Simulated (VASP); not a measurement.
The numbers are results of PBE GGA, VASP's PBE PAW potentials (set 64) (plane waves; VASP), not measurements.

VASP input:

### INCAR
```
ALGO = Normal
DIPOL = 0.5 0.5 0.5
EDIFF = 1E-6
ENCUT = 450
GGA = PE
IDIPOL = 3
ISMEAR = 1
LASPH = .TRUE.
LCHARG = .FALSE.
LDIPOL = .TRUE.
LMAXMIX = 4
LORBIT = 11
LREAL = .FALSE.
LVHAR = .TRUE.
LWAVE = .FALSE.
NELM = 100
NELMIN = 4
PREC = Normal
SIGMA = 0.1
SYSTEM = TiN(110) slab
```

File KPOINTS:
```
kpoints
0
G
9 7 1
0 0 0
```

### POSCAR
```
TiN(110) slab
1
    3.0045972811     0.0000000000     0.0000000000
    0.0000000000     4.2491418732     0.0000000000
    0.0000000000     0.0000000000    27.0507296545
Ti N
8 8
Direct
  0.0000000000   0.0000000000   0.3119093832
  0.5000000000   0.5000000000   0.3566829888
  0.0000000000   0.0000000000   0.4169860500
  0.5000000000   0.5000000000   0.4726723918
  0.0000000000   0.0000000000   0.5273276082
  0.5000000000   0.5000000000   0.5830139500
  0.0000000000   0.0000000000   0.6433170112
  0.5000000000   0.5000000000   0.6880906168
  0.5000000000   0.0000000000   0.3599547466
  0.0000000000   0.5000000000   0.3059835113
  0.5000000000   0.0000000000   0.4720635165
  0.0000000000   0.5000000000   0.4168501432
  0.5000000000   0.0000000000   0.5831498568
  0.0000000000   0.5000000000   0.5279364835
  0.5000000000   0.0000000000   0.6940164887
  0.0000000000   0.5000000000   0.6400452534
```

POTCAR, in this order: Ti_sv N (PBE.64 set). Program: vasp_std. Read from the step before: WAVECAR.

Output of the run:

### OUTCAR
```
 ion  position               nearest neighbor table
   1  0.000  0.000  0.312-   9 1.99   9 1.99  10 2.13  10 2.13   3 2.84   2 2.87   2 2.87   2 2.87
                             2 2.87
   2  0.500  0.500  0.357-  10 2.03  10 2.03   9 2.13   9 2.13  12 2.21  12 2.21   1 2.87   1 2.87
                             1 2.87   1 2.87
   3  0.000  0.000  0.417-  11 2.12  11 2.12  12 2.12  12 2.12   9 2.15   9 2.15   1 2.84
   4  0.500  0.500  0.473-  14 2.12  14 2.12  11 2.12  11 2.12  12 2.13  12 2.13
   5  0.000  0.000  0.527-  11 2.12  11 2.12  14 2.12  14 2.12  13 2.13  13 2.13
   6  0.500  0.500  0.583-  14 2.12  14 2.12  13 2.12  13 2.12  16 2.15  16 2.15   8 2.84
   7  0.000  0.000  0.643-  15 2.03  15 2.03  16 2.13  16 2.13  13 2.21  13 2.21   8 2.87   8 2.87
                             8 2.87   8 2.87
   8  0.500  0.500  0.688-  16 1.99  16 1.99  15 2.13  15 2.13   6 2.84   7 2.87   7 2.87   7 2.87
                             7 2.87
   9  0.500  0.000  0.360-   1 1.99   1 1.99   2 2.13   2 2.13   3 2.15   3 2.15
  10  0.000  0.500  0.306-   2 2.03   2 2.03   1 2.13   1 2.13
  11  0.500  0.000  0.472-   3 2.12   3 2.12   5 2.12   5 2.12   4 2.12   4 2.12
  12  0.000  0.500  0.417-   3 2.12   3 2.12   4 2.13   4 2.13   2 2.21   2 2.21
  13  0.500  0.000  0.583-   6 2.12   6 2.12   5 2.13   5 2.13   7 2.21   7 2.21
  14  0.000  0.500  0.528-   6 2.12   6 2.12   4 2.12   4 2.12   5 2.12   5 2.12
  15  0.500  0.000  0.694-   7 2.03   7 2.03   8 2.13   8 2.13
  16  0.000  0.500  0.640-   8 1.99   8 1.99   7 2.13   7 2.13   6 2.15   6 2.15
  LATTYP: Found a simple orthorhombic cell.
 ALAT       =     3.0045972811
 B/A-ratio  =     1.4142134455
 C/A-ratio  =     9.0031132707
...
```

### OSZICAR
```
       N       E                     dE             d eps       ncg     rms          rms(c)
DAV:   1    -0.152885077274E+03   -0.15289E+03   -0.40934E-03  4648   0.361E-01    0.217E-01
DAV:   2    -0.152906660125E+03   -0.21583E-01   -0.14234E-01  4680   0.227E+00    0.102E+00
DAV:   3    -0.152883908885E+03    0.22751E-01   -0.83395E-02  4752   0.163E+00    0.731E-02
DAV:   4    -0.152884059968E+03   -0.15108E-03   -0.16177E-03  4255   0.153E-01    0.236E-02
DAV:   5    -0.152884066092E+03   -0.61240E-05   -0.89112E-05  4696   0.542E-02    0.789E-03
DAV:   6    -0.152884067585E+03   -0.14930E-05   -0.11205E-05  4182   0.219E-02    0.634E-03
DAV:   7    -0.152884067569E+03    0.15543E-07   -0.24869E-06  2672   0.124E-02
   1 F= -.15288407E+03 E0= -.15288449E+03  d E =0.126115E-02
```

OUTCAR:
```
------------------------ aborting loop because EDIFF is reached ----------------------------------------
  FORCE on cell =-STRESS in cart. coord.  units (eV):
  Direction    XX          YY          ZZ          XY          YZ          ZX
  --------------------------------------------------------------------------------------
  Total        4.2290565    -10.6471717     -2.9522542      0.0000000      0.0000000      0.0000000
  in kB       19.6194842    -49.3944729    -13.6961293      0.0000000      0.0000000      0.0000000
  external PRESSURE =     -14.4903727 kB  Pullay stress =       0.0000000 kB
  volume of cell :      345.36
      direct lattice vectors                 reciprocal lattice vectors
     3.004597281  0.000000000  0.000000000     0.332823306  0.000000000  0.000000000
     0.000000000  4.249141873  0.000000000     0.000000000  0.235341636  0.000000000
     0.000000000  0.000000000 27.050729654     0.000000000  0.000000000  0.036967580
 POSITION                                       TOTAL-FORCE (eV/Angst)
 -----------------------------------------------------------------------------------
      0.00000      0.00000      8.43738         0.000000      0.000000      0.050834
      1.50230      2.12457      9.64854         0.000000      0.000000      0.051976
      0.00000      0.00000     11.27978         0.000000      0.000000     -0.013026
      1.50230      2.12457     12.78613         0.000000      0.000000     -0.021521
      0.00000      0.00000     14.26460         0.000000      0.000000      0.021521
      1.50230      2.12457     15.77095         0.000000      0.000000      0.013026
      0.00000      0.00000     17.40219         0.000000      0.000000     -0.051976
      1.50230      2.12457     18.61335         0.000000      0.000000     -0.050834
      1.50230      0.00000      9.73704         0.000000      0.000000      0.011350
      0.00000      2.12457      8.27708         0.000000      0.000000      0.037949
      1.50230      0.00000     12.76966         0.000000      0.000000      0.043432
      0.00000      2.12457     11.27610         0.000000      0.000000      0.037835
      1.50230      0.00000     15.77463         0.000000      0.000000     -0.037835
      0.00000      2.12457     14.28107         0.000000      0.000000     -0.043432
      1.50230      0.00000     18.77365         0.000000      0.000000     -0.037949
      0.00000      2.12457     17.31369         0.000000      0.000000     -0.011350
 -----------------------------------------------------------------------------------
    total drift:                                0.000000      0.000000      0.000000
  FREE ENERGIE OF THE ION-ELECTRON SYSTEM (eV)
  ---------------------------------------------------
  free  energy   TOTEN  =      -152.8840675691 eV

  energy  without entropy=     -152.8853287189  energy(sigma->0) =     -152.88448795

 total charge

# of ion       s       p       d       tot
------------------------------------------
    1        2.185   6.179   2.046  10.411
    2        2.193   6.236   1.956  10.384
    3        2.179   6.219   1.971  10.369
    4        2.182   6.227   1.953  10.362
    5        2.182   6.227   1.953  10.362
    6        2.179   6.219   1.971  10.369
    7        2.193   6.236   1.956  10.384
    8        2.185   6.179   2.046  10.411
    9        1.260   2.501   0.000   3.760
   10        1.270   2.388   0.000   3.658
   11        1.252   2.491   0.000   3.743
   12        1.251   2.472   0.000   3.723
   13        1.251   2.472   0.000   3.723
   14        1.252   2.491   0.000   3.743
   15        1.270   2.388   0.000   3.658
   16        1.260   2.501   0.000   3.760
--------------------------------------------------
tot         27.544  69.424  15.853 112.821
```
(Selected blocks of OUTCAR.)

File OUTCAR:
```
 val. band max:        3.2072484582   @ k =   0.4444   0.2857   0.0000

 cond. band min:       3.2210931077   @ k =   0.3333   0.1429   0.0000


 Fermi energy:         3.2172556398

 k-point     1 :       0.0000    0.0000    0.0000
  band No.  band energies     occupation
      1     -54.6627      2.00000
      2     -54.5934      2.00000
      3     -54.4899      2.00000
      4     -54.4858      2.00000
      5     -54.3880      2.00000
      6     -54.3878      2.00000
      7     -54.2073      2.00000
      8     -54.2072      2.00000
      9     -31.1067      2.00000
     10     -31.0405      2.00000
     11     -31.0374      2.00000
     12     -30.9678      2.00000
     13     -30.8921      2.00000
     14     -30.8706      2.00000
     15     -30.8485      2.00000
     16     -30.8219      2.00000
     17     -30.7914      2.00000
     18     -30.7393      2.00000
     19     -30.7230      2.00000
     20     -30.7207      2.00000
     21     -30.7050      2.00000
     22     -30.6495      2.00000
     23     -30.6165      2.00000
     24     -30.6137      2.00000
     25     -30.5675      2.00000
     26     -30.5394      2.00000
     27     -30.5276      2.00000
     28     -30.5261      2.00000
     29     -30.3295      2.00000
     30     -30.3295      2.00000
     31     -30.3245      2.00000
     32     -30.3245      2.00000
     33     -13.6160      2.00000
     34     -13.1637      2.00000
     35     -12.6340      2.00000
     36     -12.2218      2.00000
     37     -12.0198      2.00000
     38     -11.8716      2.00000
     39     -10.9678      2.00000
     40     -10.9354      2.00000
     41      -3.5328      2.00000
     42      -3.1366      2.00000
     43      -2.8075      2.00000
     44      -2.5230      2.00000
     45      -2.4143      2.00000
     46      -2.1864      2.00000
     47      -1.9422      2.00000
     48      -1.8719      2.00000
     49      -1.8431      2.00000
     50      -1.5925      2.00000
     51      -1.5596      2.00000
...
```

The run did not end as a converged relaxation.  At this cut-off the stress carries a Pulay error, which pulls relaxed volumes low.

The cell is a thin slab with vacuum, built from TiN (rock salt): (110) face.
